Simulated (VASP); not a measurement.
OSZICAR of a VASP run on CsPbCl₃ (space group Pm-3m):

### OSZICAR
```
       N       E                     dE             d eps       ncg     rms          rms(c)
DAV:   1     0.343495466251E+03    0.34350E+03   -0.14916E+04   208   0.103E+03
DAV:   2     0.161009848083E+02   -0.32739E+03   -0.32083E+03   278   0.298E+02
DAV:   3    -0.174678750947E+02   -0.33569E+02   -0.33498E+02   256   0.107E+02
DAV:   4    -0.183331336271E+02   -0.86526E+00   -0.86441E+00   272   0.236E+01
DAV:   5    -0.183656284033E+02   -0.32495E-01   -0.32481E-01   250   0.361E+00    0.571E+00
DAV:   6    -0.175907346817E+02    0.77489E+00   -0.17331E+00   280   0.139E+01    0.386E+00
DAV:   7    -0.175585969959E+02    0.32138E-01   -0.66917E-01   300   0.506E+00    0.191E+00
DAV:   8    -0.175707236612E+02   -0.12127E-01   -0.84909E-02   316   0.256E+00    0.294E-01
DAV:   9    -0.175695760078E+02    0.11477E-02   -0.22174E-02   280   0.120E+00    0.134E-01
DAV:  10    -0.175701297811E+02   -0.55377E-03   -0.21266E-03   280   0.318E-01    0.457E-02
DAV:  11    -0.175701980567E+02   -0.68276E-04   -0.18048E-04   254   0.991E-02    0.181E-02
DAV:  12    -0.175702011340E+02   -0.30773E-05   -0.29739E-05   260   0.753E-02    0.639E-03
DAV:  13    -0.175702009292E+02    0.20477E-06   -0.30736E-06   248   0.130E-02
   1 F= -.17570201E+02 E0= -.17570201E+02  d E =-.149868E-47
```

Problem. Which electronic solver shows in the log?

Solution. It is blocked Davidson (ALGO = Normal, or the opening steps of other solvers). The INCAR had ALGO = Normal.

Problem. Can the final energy be trusted as converged?

Solution. The run converged. It stopped with EDIFF = 1E-6, NELM = 100 (PBE GGA, plane waves, VASP's PBE PAW potentials (set 64)).

The structure comes from a computed database's CsPbCl3 entry; how it stands against other phases isn't given here. The cell was not relaxed at this level.
